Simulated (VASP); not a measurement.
A cell of CaF₂ (fluorite) near equilibrium:

```yaml
crystal:
  lattice:
    - [0.00000, 2.71371, 2.71371]
    - [2.71371, 0.00000, 2.71371]
    - [2.71371, 2.71371, 0.00000]
  atoms:
    - { symbol: Ca, position: [0.00000, 0.00000, 0.00000] }
    - { symbol: F, position: [0.25000, 0.25000, 0.25000] }
    - { symbol: F, position: [0.75000, 0.75000, 0.75000] }
```

Method: PBEsol GGA, VASP's PBE PAW potentials (set 64) (plane waves; VASP).

```
run               ΔE (meV/atom)    σxx    σyy    σzz  largest shear component, with its sign (GPa)  largest force (eV/Å)  gap (eV)
----------------  -------------  -----  -----  -----  --------------------------------------------  --------------------  --------
as it is                    0.0  -0.11  -0.11  -0.11                                          0.00                 0.000      7.20
after one change            1.0   0.39   0.39   1.59                                          0.00                 0.000      7.22
```
Stress is in GPa, positive when the cell is compressed; gaps are those on the k-mesh, and 0.00 means metallic.

Q: Which change was made?
(A) uniaxial strain of +1.0 % along x
(B) shear strain γ_xy = +1.0 % with the ions relaxed
(C) uniaxial strain of -1.0 % along z
(D) biaxial strain of -0.5 % in the xz plane

A: C, uniaxial strain of -1.0 % along z

The compound is CaF2 in the fluorite structure.
